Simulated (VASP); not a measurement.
# HfPb2 (P-3m1) in VASP: reference runs, part 2 of 3

VASP 6.6.1. Earlier steps stand in the parts before.

### Step 3. Single point, PBE (atoms moved at random, drawn with an rms of 0.05 Å)

INCAR reads:

```
PREC = Accurate
ENCUT = 520
EDIFF = 1E-7
ISMEAR = -1
SIGMA = 0.05
LREAL = False
LASPH = True
NELM = 100
ALGO = Normal
ISIF = 2
LWAVE = False
LCHARG = False
GGA = PE
NBANDS = 26
```

KPOINTS reads:

```
regular mesh
0
Gamma
  9 9 4
```

POSCAR reads:

```
HfPb2
1.0
    3.4086500000      0.0000000000      0.0000000000
   -1.7043300000      2.9519800000      0.0000000000
    0.0000000000      0.0000000000      7.9817600000
Hf Pb
1 2
Direct
   -0.0187230000     -0.0151030000     -0.0007780000
    0.3391760000      0.6669290000      0.3153280000
    0.6748120000      0.3265860000      0.6825360000
```

Potentials or basis: VASP PAW PBE potentials, release 64 (Hf_pv, Pb_d).

Started as:

```
$ cat potpaw_PBE.64/Hf_pv/POTCAR potpaw_PBE.64/Pb_d/POTCAR > POTCAR
$ mpirun -np 1 vasp_std > vasp.out
```

OUTCAR:

```text
PREC = Accurate
   ENCUT = 520
   EDIFF = 1E-7
   ISMEAR = -1
   LREAL = False
   LASPH = True
   NELM = 100
   ISIF = 2
   GGA = PE

 ion  position               nearest neighbor table
   1  0.981  0.985  0.999-   2 3.16   3 3.17   3 3.19   2 3.22   2 3.23   3 3.25
   2  0.339  0.667  0.315-   1 3.16   1 3.22   1 3.23   3 3.52   3 3.53   3 3.55
   3  0.675  0.327  0.683-   1 3.17   1 3.19   1 3.25   2 3.52   2 3.53   2 3.55

  LATTYP: Found a hexagonal cell.
 ALAT       =     3.4086500000
 C/A-ratio  =     2.3416191161

  Lattice vectors:

 A1 = (   3.4086500000,   0.0000000000,   0.0000000000)
 A2 = (  -1.7043300000,   2.9519800000,   0.0000000000)
 A3 = (   0.0000000000,   0.0000000000,   7.9817600000)

Analysis of symmetry for initial positions (statically):
=====================================================================
 Subroutine PRICEL returns:
 Original cell was already a primitive cell.

 Routine SETGRP: Setting up the symmetry group for a
 hexagonal supercell.

 Subroutine GETGRP returns: Found  1 space group operations
 (whereof  1 operations were pure point group operations)
 out of a pool of 24 trial point group operations.

The static configuration has the point symmetry C_1 .

Analysis of symmetry for dynamics (positions and initial velocities):
=====================================================================
 Subroutine PRICEL returns:
 Original cell was already a primitive cell.

 Routine SETGRP: Setting up the symmetry group for a
 hexagonal supercell.

 Subroutine GETGRP returns: Found  1 space group operations
 (whereof  1 operations were pure point group operations)
 out of a pool of 24 trial point group operations.

The dynamic configuration has the point symmetry C_1 .

 Subroutine INISYM returns: Found  1 space group operations
 (whereof  1 operations are pure point group operations),
 and found     1 'primitive' translations

----------------------------------------------------------------------------------------

                                     Primitive cell

  volume of cell :      80.3146

  direct lattice vectors                    reciprocal lattice vectors
     3.408650000  0.000000000  0.000000000     0.293371276  0.169378338  0.000000000
    -1.704330000  2.951980000  0.000000000     0.000000000  0.338755683  0.000000000
     0.000000000  0.000000000  7.981760000     0.000000000  0.000000000  0.125285651

  length of vectors
     3.408650000  3.408654671  7.981760000     0.338756147  0.338755683  0.125285651

  position of ions in fractional coordinates (direct lattice)
     0.981277000  0.984897000  0.999222000
     0.339176000  0.666929000  0.315328000
     0.674812000  0.326586000  0.682536000

  ion indices of the primitive-cell ions
   primitive index   ion index
                 1           1
                 2           2
                 3           3

----------------------------------------------------------------------------------------

 KPOINTS: regular mesh

Automatic generation of k-mesh.
 Grid dimensions read from file:
 generate k-points for:    9    9    4

 Generating k-lattice:

  Cartesian coordinates                     Fractional coordinates (reciprocal lattice)
     0.032596808  0.018819815  0.000000000     0.111111111 -0.000000000  0.000000000
     0.000000000  0.037639520  0.000000000     0.000000000  0.111111111  0.000000000
     0.000000000  0.000000000  0.031321413     0.000000000  0.000000000  0.250000000

  Length of vectors
     0.037639572  0.037639520  0.031321413

  Shift w.r.t. Gamma in fractional coordinates (k-lattice)
     0.000000000  0.000000000  0.000000000

 Subroutine IBZKPT returns following result:
 ===========================================

 Found    163 irreducible k-points:

 Following reciprocal coordinates:
            Coordinates               Weight
  0.000000  0.000000  0.000000      1.000000
  0.111111  0.000000  0.000000      2.000000
  0.000000  0.111111  0.000000      2.000000
 -0.111111  0.111111  0.000000      2.000000
  0.222222  0.000000  0.000000      2.000000
  0.000000  0.222222  0.000000      2.000000
[... 16 lines left out ...]
  0.333333  0.111111  0.000000      2.000000
 -0.111111  0.444444  0.000000      2.000000
 [... further k-points ...]
   k-points           NKPTS =    163   k-points in BZ     NKDIM =    163   number of bands    NBANDS=     26
   number of dos      NEDOS =    301   number of ions     NIONS =      3
   total plane-waves  NPLWV =  47040
   dimension x,y,z NGX =    28 NGY =   28 NGZ =   60
   dimension x,y,z NGXF=    56 NGYF=   56 NGZF=  120
   ions per type =               1   2
   NGX,Y,Z   is equivalent  to a cutoff of  13.66, 13.66, 12.50 a.u.
   NGXF,Y,Z  is equivalent  to a cutoff of  27.31, 27.31, 24.99 a.u.
 SYSTEM =  unknown system
   PREC   = accura    normal or accurate (medium, high low for compatibility)
   ISTART =      0    job   : 0-new  1-cont  2-samecut
   ICHARG =      2    charge: 1-file 2-atom 10-const
   ISPIN  =      1    spin polarized calculation?
   LNONCOLLINEAR =      F non collinear calculations
   LSORBIT =      F    spin-orbit coupling
   LASPH  =      T    aspherical Exc in radial PAW
   ENCUT  =  520.0 eV  38.22 Ry    6.18 a.u.   6.34  6.34 14.84*2*pi/ulx,y,z
   NELM   =    100;   NELMIN=  2; NELMDL= -5     # of ELM steps
   EDIFF  = 0.1E-06   stopping-criterion for ELM
   LREAL  =      F    real-space projection
   EDIFFG = 0.1E-05   stopping-criterion for IOM
   NSW    =      0    number of steps for IOM
   IBRION =     -1    ionic relax: 0-MD 1-quasi-New 2-CG
   NFREE  =      0    steps in history (QN), initial steepest desc. (CG)
   ISIF   =      2    stress and relaxation
   ISYM   =      2    0-nonsym 1-usesym 2-fastsym
   POTIM  = 0.5000    time-step for ionic-motion
   TEBEG  =    0.0;   TEEND  =   0.0 temperature during run
   PSTRESS=    0.0 pullay stress
   NELECT =      38.0000    total number of electrons
   NUPDOWN=      -1.0000    fix difference up-down
   EMIN   =  10.00;   EMAX   =-10.00  energy-range for DOS
   EFERMI =   0.00;   METHOD = LEGACY
   ISMEAR =    -1;   SIGMA  =   0.05  broadening in eV -4-tet -1-fermi 0-gaus
   EFERMI_NEDOS =   21; number of points for ismear=-14 and -15
   IALGO  =     38    algorithm
   IMIX   =      4    mixing-type and parameters
     AMIX     =   0.40;   BMIX     =  1.00
     AMIX_MAG =   1.60;   BMIX_MAG =  1.00
  volume/ion in A,a.u.               =      26.77       180.66
  Fermi-wavevector in a.u.,A,eV,Ry     =   1.275669  2.410664 22.141174  1.627330
  Thomas-Fermi vector in A             =   2.408368
   LORBIT       =      0    0 simple, 1 ext, 2 COOP (PROOUT), +10 PAW based schemes
   GGA     = PE    functional components
   LHFCALC =     F    Hartree Fock is set to
   AEXX    =    0.0000 exact exchange contribution
   IVDW    =     0    specifies the selected vdW correction
   LEPSILON=     F    determine dielectric tensor
   LRPA    =     F    only Hartree local field effects (RPA)
 non-spin polarized calculation
  energy-cutoff  :      520.00
  volume of cell :       80.31
 maximum number of plane-waves:      2201
 NGX is ok and might be reduce to    28
   NGX = 13   NGY = 13   NGZ = 29

 number of electron      38.0000005 magnetization

 Free energy of the ion-electron system (eV)
  ---------------------------------------------------
  ext. energy  EPLUGINS =         0.00000000
  ---------------------------------------------------
  free energy    TOTEN  =       -16.65147960 eV

  energy without entropy =      -16.63297190  energy(sigma->0) =      -16.64222575

 E-fermi :   6.9023     XC(G=0): -10.6816

 val. band max:        6.8816515813   @ k =   0.2222  -0.2222   0.2500
 cond. band min:       6.9030886394   @ k =  -0.4444   0.3333   0.0000
 fundamental gap:      0.0214370581
 Fermi energy:         6.9023333318

 k-point     1 :       0.0000    0.0000    0.0000
  band No.  band energies     occupation
      1     -24.4119      2.00000
      2     -24.0518      2.00000
      3     -24.0516      2.00000
      4      -9.9696      2.00000
      5      -9.9690      2.00000
      6      -9.9679      2.00000
[... 18 lines left out ...]
     25      14.3807      0.00000
     26      14.4040      0.00000
[... 644 lines left out ...]
      4     -10.0680      2.00000
      5     -10.0141      2.00000
      6      -9.9499      2.00000
[... 18 lines left out ...]
     25      11.7526      0.00000
     26      11.9277      0.00000

 [... further k-points ...]

------------------------ aborting loop because EDIFF is reached ----------------------------------------

  FORCE on cell =-STRESS in cart. coord.  units (eV):
  Direction    XX          YY          ZZ          XY          YZ          ZX
  --------------------------------------------------------------------------------------
  -------------------------------------------------------------------------------------
  Total       -0.0912885     -0.0824899     -0.2117820      0.0053495     -0.0195450     -0.0060798
  in kB       -1.8210941     -1.6455728     -4.2247894      0.1067161     -0.3898981     -0.1212854
  external PRESSURE =      -2.5638188 kB  Pullay stress =       0.0000000 kB

 VOLUME and BASIS-vectors are now :
 -----------------------------------------------------------------------------
  energy-cutoff  :      520.00
  volume of cell :       80.31
      direct lattice vectors                 reciprocal lattice vectors
     3.408650000  0.000000000  0.000000000     0.293371276  0.169378338  0.000000000
    -1.704330000  2.951980000  0.000000000     0.000000000  0.338755683  0.000000000
     0.000000000  0.000000000  7.981760000     0.000000000  0.000000000  0.125285651

 POSITION                                       TOTAL-FORCE (eV/Angst)
 -----------------------------------------------------------------------------------
      1.66624      2.90740      7.97555         0.060109      0.027837     -0.014346
      0.01947      1.96876      2.51687        -0.024453     -0.025768     -0.016503
      1.74359      0.96408      5.44784        -0.035656     -0.002069      0.030849
 -----------------------------------------------------------------------------------
    total drift:                               -0.000049      0.000097      0.000352

  FREE ENERGIE OF THE ION-ELECTRON SYSTEM (eV)
  ---------------------------------------------------
  free  energy   TOTEN  =       -16.6514796043 eV

  energy  without entropy=      -16.6329719004  energy(sigma->0) =      -16.64222575
```

OSZICAR:

```text
N       E                     dE             d eps       ncg     rms          rms(c)
DAV:   1     0.378038099836E+03    0.37804E+03   -0.19171E+04  8476   0.169E+03
DAV:   2     0.119578500674E+02   -0.36608E+03   -0.35832E+03  8564   0.441E+02
DAV:   3    -0.162027265233E+02   -0.28161E+02   -0.27797E+02 11086   0.141E+02
DAV:   4    -0.171639768522E+02   -0.96125E+00   -0.95832E+00 10560   0.278E+01
DAV:   5    -0.172045460642E+02   -0.40569E-01   -0.40564E-01 12606   0.554E+00    0.355E+01
DAV:   6    -0.167740388714E+02    0.43051E+00   -0.72479E-01  9452   0.487E+00    0.216E+01
DAV:   7    -0.166778667490E+02    0.96172E-01   -0.97970E-01  9246   0.623E+00    0.152E+00
DAV:   8    -0.166558893129E+02    0.21977E-01   -0.19673E-01 11336   0.241E+00    0.122E+00
DAV:   9    -0.166515906928E+02    0.42986E-02   -0.27950E-02  9370   0.106E+00    0.304E-01
DAV:  10    -0.166514978059E+02    0.92887E-04   -0.18206E-03 11320   0.271E-01    0.566E-02
DAV:  11    -0.166514794069E+02    0.18399E-04   -0.16767E-04 10878   0.840E-02    0.502E-02
DAV:  12    -0.166514820318E+02   -0.26249E-05   -0.23731E-05 10764   0.299E-02    0.412E-02
DAV:  13    -0.166514796741E+02    0.23577E-05   -0.43642E-06  9558   0.131E-02    0.270E-03
DAV:  14    -0.166514796043E+02    0.69761E-07   -0.30819E-07 10446   0.375E-03
   1 F= -.16651480E+02 E0= -.16642226E+02  d E =-.185077E-01
```

Run time: 3.7 min. Hardware: 1 thread of Intel Xeon Platinum 8488C (Sapphire Rapids), shared host; peak memory 0.44 GiB.

Results:

```yaml
Free_energy: -16.6515 eV
Pressure: -0.3 GPa
Largest_force: 0.068 eV/Å
Band_gap_on_the_k_mesh: none (metal or under the smearing width)
```

Forces in eV/Å, atoms in the order of the input:
```
Hf   0.060  0.028 -0.014
Pb  -0.024 -0.026 -0.017
Pb  -0.036 -0.002  0.031
```

Levels at points of the mesh, in eV from the Fermi level:
| k point | band 17 | band 18 | band 19 | band 20 | band 21 | band 22 |
| --- | --- | --- | --- | --- | --- | --- |
| (0.00, 0.00, 0.00) | -1.28 | 0.89 | 1.19 | 1.20 | 2.76 | 2.78 |
| (0.00, 0.00, 0.50) | -3.20 | 0.68 | 1.20 | 1.20 | 2.78 | 2.79 |

The run has no spin-orbit coupling, so splittings on Hf, Pb are missing.

### Step 4. Equation of state, PBE, 25.17 Å³/atom (volume scaled by 0.94)

INCAR reads:

```
SYSTEM = HfPb2
PREC = Accurate ; ENCUT = 520
EDIFF = 1E-7 ; ISMEAR = -1
SIGMA = 0.05 ; LREAL = .FALSE.
LASPH = .TRUE. ; NELM = 100
ALGO = Normal ; ISIF = 2
LWAVE = .FALSE. ; LCHARG = .FALSE.
GGA = PE ; NBANDS = 26
```

KPOINTS reads:

```
regular mesh
0
G
  9 9 4
  0 0 0
```

POSCAR reads:

```
HfPb2
1.0
    3.3390661895      0.0000000000      0.0000000000
   -1.6695379927      2.8917186012      0.0000000000
    0.0000000000      0.0000000000      7.8188212191
Hf Pb
1 2
Direct
    0.0000000000      0.0000000000      0.0000000000
    0.3333300000      0.6666700000      0.3164000000
    0.6666700000      0.3333300000      0.6836000000
```

Started as:

```
$ cat potpaw_PBE.64/Hf_pv/POTCAR potpaw_PBE.64/Pb_d/POTCAR > POTCAR
$ mpirun -np 1 vasp_std > vasp.out
```

Wall time 3.2 min (1 thread of Intel Xeon Platinum 8488C (Sapphire Rapids), shared host); peak memory 0.32 GiB.

Results (log left out):

| Quantity | Value |
| --- | --- |
| Free energy | -16.5952 eV |
| Pressure | 4.3 GPa |
| Largest force | 0.136 eV/Å |
| Band gap on the k mesh | none (metal or under the smearing width) |

### Step 5. Equation of state, PBE, 25.70 Å³/atom (volume scaled by 0.96)

INCAR reads:

```
SYSTEM = HfPb2
ALGO     = Normal         ! electronic algorithm
EDIFF    = 1E-7           ! SCF threshold, eV
ENCUT    = 520            ! plane-wave cutoff, eV
GGA      = PE             ! functional
ISIF     = 2              ! what is computed and relaxed
ISMEAR   = -1             ! smearing method
LASPH    = .True.         ! aspherical terms in the spheres
LCHARG   = .False.        ! write CHGCAR
LREAL    = .False.        ! projectors in reciprocal space
LWAVE    = .False.        ! write WAVECAR
NBANDS   = 26             ! bands
NELM     = 80             ! most SCF steps
PREC     = Accurate       ! precision mode
SIGMA    = 0.05           ! smearing width, eV
```

KPOINTS reads:

```
k-points
0
Gamma
  9 9 4
  0 0 0
```

POSCAR reads:

```
HfPb2
1.0
    3.3625815149      0.0000000000      0.0000000000
   -1.6812956899      2.9120834877      0.0000000000
    0.0000000000      0.0000000000      7.8738851546
Hf Pb
1 2
Direct
    0.0000000000      0.0000000000      0.0000000000
    0.3333300000      0.6666700000      0.3164000000
    0.6666700000      0.3333300000      0.6836000000
```

Started as:

```
$ cat potpaw_PBE.64/Hf_pv/POTCAR potpaw_PBE.64/Pb_d/POTCAR > POTCAR
$ mpirun -np 1 vasp_std > vasp.out
```

Run time: 2.5 min. Hardware: 1 thread of Intel Xeon Platinum 8488C (Sapphire Rapids), shared host; peak memory 0.32 GiB.

Results (log left out):

```yaml
Free_energy: -16.6305 eV
Pressure: 2.6 GPa
Largest_force: 0.078 eV/Å
Band_gap_on_the_k_mesh: none (metal or under the smearing width)
```

### Step 6. Equation of state, PBE, 26.24 Å³/atom (volume scaled by 0.98)

INCAR reads:

```
SYSTEM = HfPb2
PREC = Accurate
ENCUT = 520
EDIFF = 1E-7
ISMEAR = -1
SIGMA = 0.05
LREAL = .False.
LASPH = .True.
NELM = 100
ALGO = Normal
ISIF = 2
LWAVE = .False.
LCHARG = .False.
GGA = PE
NBANDS = 26
```

KPOINTS reads:

```
regular mesh
0
Gamma
  9 9 4
  0 0 0
```

POSCAR reads:

```
HfPb2
1.0
    3.3857724650      0.0000000000      0.0000000000
   -1.6928911990      2.9321674567      0.0000000000
    0.0000000000      0.0000000000      7.9281895268
Hf Pb
1 2
Direct
    0.0000000000      0.0000000000      0.0000000000
    0.3333300000      0.6666700000      0.3164000000
    0.6666700000      0.3333300000      0.6836000000
```

Potentials or basis: VASP PAW PBE potentials, release 64 (Hf_pv, Pb_d).

Started as:

```
$ cat potpaw_PBE.64/Hf_pv/POTCAR potpaw_PBE.64/Pb_d/POTCAR > POTCAR
$ mpirun -np 1 vasp_std > vasp.out
```

Run time: 3.6 min. Hardware: 1 thread of Intel Xeon Platinum 8488C (Sapphire Rapids), shared host; peak memory 0.32 GiB.

The run converged. Its results:

```yaml
Free_energy: -16.6496 eV
Pressure: 1.1 GPa
Largest_force: 0.024 eV/Å
Band_gap_on_the_k_mesh: none (metal or under the smearing width)
```

(Part 2 of 3 ends here.)
